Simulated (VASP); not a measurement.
Data:

```
CELL_PARAMETERS angstrom
      0.00000     2.19500     2.19500
      2.19500     0.00000     2.19500
      2.19500     2.19500     0.00000
ATOMIC_POSITIONS crystal
  Nb 0.00000 0.00000 0.00000
  N  0.50000 0.50000 0.50000
```

These are PBE GGA, VASP's PBE PAW potentials (set 64) (plane waves; VASP) values and carry that method's errors. Settings: 520 eV cut-off, 11×11×11 Γ-centred mesh, first-order Methfessel-Paxton smearing of 0.10 eV, potentials Nb_sv N.

Q: Give the stress tensor in GPa (positive for a compressed cell).

A: 
```
6.29  0.00  0.00
0.00  6.29  0.00
0.00  0.00  6.29
```
The pressure is its mean diagonal, 6.29 GPa.

The compound is NbN in the rock salt structure, the cubic δ form, which competes with hexagonal ones. The cell was not relaxed at this level. VASP warned that the highest band is occupied, so more bands are needed.
